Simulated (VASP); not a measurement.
All values below come from LDA (Ceperley-Alder, Perdew-Zunger), VASP's LDA PAW potentials (set 64) (plane waves; VASP).

Input for VASP

**INCAR**
```
# general
SYSTEM =GeS
PREC   =Accurate
ENCUT  =270
LREAL  =.False.
LASPH  =.True.

# electronic loop
EDIFF  =1E-6
NELM   =100
ALGO   =Normal
LMAXMIX=4

# smearing
ISMEAR =0
SIGMA  =0.01

# ions
ISIF   =2

# output
LWAVE  =.False.
LCHARG =.False.
```

### POSCAR
```
GeS
1
   10.8939480000     0.0000000000     0.0000000000
    0.0000000000     3.6409730000     0.0000000000
    0.0000000000     0.0000000000     4.5706230000
Ge S
4 4
Direct
  0.8722500000   0.2500000000   0.3668900000
  0.1277500000   0.7500000000   0.6331100000
  0.6277500000   0.7500000000   0.8668900000
  0.3722500000   0.2500000000   0.1331100000
  0.6548300000   0.2500000000   0.5147900000
  0.3451700000   0.7500000000   0.4852100000
  0.8451700000   0.7500000000   0.0147900000
  0.1548300000   0.2500000000   0.9852100000
```

**KPOINTS**
```
Automatic mesh
0
Gamma
3 7 5
0 0 0
```

POTCAR, in this order: Ge_d S (LDA.64 set). Program: vasp_std.

The run wrote:

OSZICAR:
```
       N       E                     dE             d eps       ncg     rms          rms(c)
DAV:   1     0.697938614936E+03    0.69794E+03   -0.26840E+04  2856   0.230E+03
DAV:   2     0.807557586474E+02   -0.61718E+03   -0.59280E+03  2320   0.677E+02
DAV:   3    -0.357230685793E+02   -0.11648E+03   -0.11290E+03  2824   0.172E+02
DAV:   4    -0.420329590759E+02   -0.63099E+01   -0.62690E+01  2696   0.459E+01
DAV:   5    -0.422023430750E+02   -0.16938E+00   -0.16923E+00  2704   0.732E+00    0.122E+01
DAV:   6    -0.413687448019E+02    0.83360E+00   -0.18970E+00  3208   0.705E+00    0.812E+00
DAV:   7    -0.413181660005E+02    0.50579E-01   -0.52988E-01  2856   0.254E+00    0.185E+00
DAV:   8    -0.413097284127E+02    0.84376E-02   -0.55030E-02  3112   0.152E+00    0.352E-01
DAV:   9    -0.413092052631E+02    0.52315E-03   -0.63967E-03  2680   0.424E-01    0.148E-01
DAV:  10    -0.413092240002E+02   -0.18737E-04   -0.94997E-04  2864   0.122E-01    0.692E-02
DAV:  11    -0.413092203227E+02    0.36774E-05   -0.99971E-05  3096   0.632E-02    0.341E-02
DAV:  12    -0.413092171850E+02    0.31377E-05   -0.24767E-05  2784   0.250E-02    0.108E-02
DAV:  13    -0.413092174346E+02   -0.24963E-06   -0.41304E-06  2312   0.123E-02
   1 F= -.41309217E+02 E0= -.41309217E+02  d E =-.542465E-41
```

File OUTCAR:
```
------------------------ aborting loop because EDIFF is reached ----------------------------------------
  FORCE on cell =-STRESS in cart. coord.  units (eV):
  Direction    XX          YY          ZZ          XY          YZ          ZX
  --------------------------------------------------------------------------------------
  Total       -9.9188736    -10.0844386    -10.0978719      0.0000000     -0.0000000      0.0000000
  in kB      -87.6586505    -89.1218417    -89.2405594      0.0000000     -0.0000000      0.0000000
  external PRESSURE =     -88.6736839 kB  Pullay stress =       0.0000000 kB
  volume of cell :      181.29
      direct lattice vectors                 reciprocal lattice vectors
    10.893948000  0.000000000  0.000000000     0.091794086  0.000000000  0.000000000
     0.000000000  3.640973000  0.000000000     0.000000000  0.274651858  0.000000000
     0.000000000  0.000000000  4.570623000     0.000000000  0.000000000  0.218788555
  FREE ENERGIE OF THE ION-ELECTRON SYSTEM (eV)
  ---------------------------------------------------
  free  energy   TOTEN  =       -41.3092174346 eV

  energy  without entropy=      -41.3092174346  energy(sigma->0) =      -41.30921743
```
(Selected blocks of OUTCAR.)

At this cut-off the stress carries a Pulay error, which pulls relaxed volumes low.

The structure comes from a computed database's GeS entry, a phase known from measurement. The cell was not relaxed at this level. The run is one of a series of settings (ENCUT = 270 against the base run), some of them coarse on purpose.
